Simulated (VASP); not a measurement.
Level of theory: LDA (Ceperley-Alder, Perdew-Zunger), VASP's LDA PAW potentials (set 64) (plane waves; VASP).

VASP input:

### POSCAR
```
FeI2
1
    4.0662370000     0.0000000000     0.0000000000
   -2.0331180000     3.5214640000     0.0000000000
    0.0000000000     0.0000000000     7.0905880000
Fe I
1 2
Direct
  0.0000000000   0.0000000000   0.0000000000
  0.3333330000   0.6666670000   0.2271600000
  0.6666670000   0.3333330000   0.7728400000
```

**INCAR**
```
SYSTEM = FeI2
PREC = Accurate
ENCUT = 300
EDIFF = 1E-6
NELM = 100
ALGO = Normal
LREAL = .FALSE.
LASPH = .TRUE.
ISMEAR = 0
SIGMA = 0.136
LMAXMIX = 4
LWAVE = .FALSE.
LCHARG = .FALSE.
ISIF = 2
ISPIN = 2
LORBIT = 11
```

### KPOINTS
```
Automatic mesh
0
Gamma
6 6 3
0 0 0
```

POTCAR, in this order: Fe I (LDA.64 set). Program: vasp_std. The INCAR's line for the spin-polarised start is left out here.

The resulting files:

### OUTCAR
```
 ion  position               nearest neighbor table
   1  0.000  0.000  0.000-   2 2.85   3 2.85   2 2.85   3 2.85   3 2.85   2 2.85
   2  0.333  0.667  0.227-   1 2.85   1 2.85   1 2.85
   3  0.667  0.333  0.773-   1 2.85   1 2.85   1 2.85
  LATTYP: Found a hexagonal cell.
 ALAT       =     4.0662370000
 C/A-ratio  =     1.7437714526
 Subroutine PRICEL returns:
 Original cell was already a primitive cell.
 Subroutine GETGRP returns: Found 12 space group operations
The static configuration has the point symmetry D_3d.
The dynamic configuration has the point symmetry D_3d.
The overall configuration has the point symmetry D_3d.
 Subroutine INISYM returns: Found 12 space group operations
 Subroutine IBZKPT returns following result:
 Found     17 irreducible k-points:

 Following reciprocal coordinates:
            Coordinates               Weight
  0.000000  0.000000  0.000000      1.000000
  0.166667  0.000000  0.000000      6.000000
  0.333333 -0.000000  0.000000      6.000000
  0.500000 -0.000000  0.000000      3.000000
  0.166667  0.166667  0.000000      6.000000
  0.333333  0.166667  0.000000     12.000000
...
```

**OSZICAR**
```
       N       E                     dE             d eps       ncg     rms          rms(c)
DAV:   1     0.102959966257E+03    0.10296E+03   -0.63148E+03  1156   0.714E+02
DAV:   2    -0.492976979701E+01   -0.10789E+03   -0.10335E+03  1226   0.189E+02
DAV:   3    -0.138894558648E+02   -0.89597E+01   -0.88243E+01  1575   0.591E+01
DAV:   4    -0.141626203155E+02   -0.27316E+00   -0.27305E+00  1600   0.118E+01
DAV:   5    -0.141650889687E+02   -0.24687E-02   -0.24682E-02  1631   0.102E+00    0.106E+01
DAV:   6    -0.150171326188E+02   -0.85204E+00   -0.17478E+01  1399   0.642E+01    0.273E+01
DAV:   7    -0.130194830096E+02    0.19976E+01   -0.89633E+00  1500   0.567E+01    0.709E+00
DAV:   8    -0.130819228205E+02   -0.62440E-01   -0.67234E-01  1334   0.643E+00    0.356E+00
DAV:   9    -0.129726258604E+02    0.10930E+00   -0.27639E-01  1641   0.107E+01    0.150E+00
DAV:  10    -0.129796915453E+02   -0.70657E-02   -0.80535E-02  1755   0.279E+00    0.102E+00
DAV:  11    -0.129773551520E+02    0.23364E-02   -0.13330E-02  1587   0.160E+00    0.445E-01
DAV:  12    -0.129774986996E+02   -0.14355E-03   -0.33987E-03  1755   0.626E-01    0.308E-01
DAV:  13    -0.129770043746E+02    0.49433E-03   -0.68951E-04  1738   0.305E-01    0.193E-01
DAV:  14    -0.129768754732E+02    0.12890E-03   -0.22391E-03  1476   0.384E-01    0.119E-01
DAV:  15    -0.129768278701E+02    0.47603E-04   -0.19294E-04  1733   0.193E-01    0.444E-02
DAV:  16    -0.129768228346E+02    0.50355E-05   -0.57897E-05  1764   0.895E-02    0.229E-02
DAV:  17    -0.129768249509E+02   -0.21163E-05   -0.21090E-06   940   0.113E-02    0.176E-02
DAV:  18    -0.129768252289E+02   -0.27804E-06   -0.71506E-07   651   0.187E-02
   1 F= -.12976825E+02 E0= -.12955088E+02  d E =-.434751E-01  mag=     4.0000
```

OUTCAR:
```
------------------------ aborting loop because EDIFF is reached ----------------------------------------
  FORCE on cell =-STRESS in cart. coord.  units (eV):
  Direction    XX          YY          ZZ          XY          YZ          ZX
  --------------------------------------------------------------------------------------
  Total       -3.0850657     -3.0850648     -2.3319240     -0.0000004      0.0000000      0.0000000
  in kB      -48.6829418    -48.6829268    -36.7982181     -0.0000069      0.0000000      0.0000000
  external PRESSURE =     -44.7213622 kB  Pullay stress =       0.0000000 kB
  volume of cell :      101.53
      direct lattice vectors                 reciprocal lattice vectors
     4.066237000  0.000000000  0.000000000     0.245927623  0.141986366  0.000000000
    -2.033118000  3.521464000  0.000000000     0.000000000  0.283972802  0.000000000
     0.000000000  0.000000000  7.090588000     0.000000000  0.000000000  0.141032027
 POSITION                                       TOTAL-FORCE (eV/Angst)
 -----------------------------------------------------------------------------------
      0.00000      0.00000      0.00000        -0.000000      0.000000     -0.000000
     -0.00000      2.34764      1.61070        -0.000000      0.000000     -0.519123
      2.03312      1.17382      5.47989         0.000000      0.000000      0.519123
 -----------------------------------------------------------------------------------
    total drift:                                0.000000     -0.000000      0.000000
  FREE ENERGIE OF THE ION-ELECTRON SYSTEM (eV)
  ---------------------------------------------------
  free  energy   TOTEN  =       -12.9768252289 eV

  energy  without entropy=      -12.9333500925  energy(sigma->0) =      -12.95508766

 total charge

# of ion       s       p       d       tot
------------------------------------------
    1        0.293   0.266   6.070   6.628
    2        1.517   2.742   0.024   4.283
    3        1.517   2.742   0.024   4.283
--------------------------------------------------
tot          3.327   5.749   6.118  15.193

 magnetization (x)

# of ion       s       p       d       tot
------------------------------------------
    1        0.020   0.019   3.307   3.346
    2        0.009   0.162   0.001   0.173
    3        0.009   0.162   0.001   0.173
--------------------------------------------------
tot          0.037   0.344   3.310   3.691
```
(Selected blocks of OUTCAR.)

OUTCAR:
```
 val. band max:        3.1836935012   @ k =   0.3333   0.1667   0.0000

 cond. band min:       3.2400818914   @ k =   0.0000   0.0000   0.0000


 Fermi energy:         3.2159891151

 spin component 1

 k-point     1 :       0.0000    0.0000    0.0000
  band No.  band energies     occupation
      1     -10.2997      1.00000
      2      -9.5418      1.00000
      3      -1.8228      1.00000
      4      -0.6049      1.00000
      5      -0.6049      1.00000
      6       0.3975      1.00000
      7       0.3975      1.00000
      8       0.5862      1.00000
      9       1.8773      1.00000
     10       2.0460      1.00000
     11       2.0460      1.00000
     12       2.8723      0.99982
     13       2.8723      0.99982
     14       5.8141      0.00000
     15       7.0198      0.00000
     16       9.0491      0.00000
     17       9.0492      0.00000

 k-point     2 :       0.1667    0.0000    0.0000
  band No.  band energies     occupation
      1     -10.1382      1.00000
      2      -9.4687      1.00000
      3      -1.6033      1.00000
      4      -0.7572      1.00000
      5      -0.5615      1.00000
      6       0.0924      1.00000
      7       0.3230      1.00000
      8       0.4925      1.00000
      9       1.2177      1.00000
     10       1.7275      1.00000
     11       1.7555      1.00000
     12       2.3398      1.00000
     13       2.8298      0.99997
     14       6.7812      0.00000
     15       7.6270      0.00000
     16       8.5612      0.00000
     17       9.5167      0.00000

 k-point     3 :       0.3333   -0.0000    0.0000
  band No.  band energies     occupation
      1      -9.7532      1.00000
      2      -9.3380      1.00000
      3      -1.5152      1.00000
      4      -0.9684      1.00000
      5      -0.6706      1.00000
      6      -0.5002      1.00000
      7       0.2900      1.00000
      8       0.4236      1.00000
      9       0.5383      1.00000
...
```

At this cut-off the stress carries a Pulay error, which pulls relaxed volumes low. The run is ferromagnetic, since the cell holds a single iron atom; FeI2 orders antiferromagnetically at low temperature, which needs a larger cell. No Hubbard U is used. The printed band edges are only the levels on either side of the Fermi level on this mesh. They lie closer together than the smearing width and don't establish a gap. Unless said otherwise, spin-orbit coupling is left out, though it shifts the bands of the heavy elements here.

The structure comes from a computed database's FeI2 entry (P-3m1); how it stands against other phases isn't given here. The cell was not relaxed at this level.
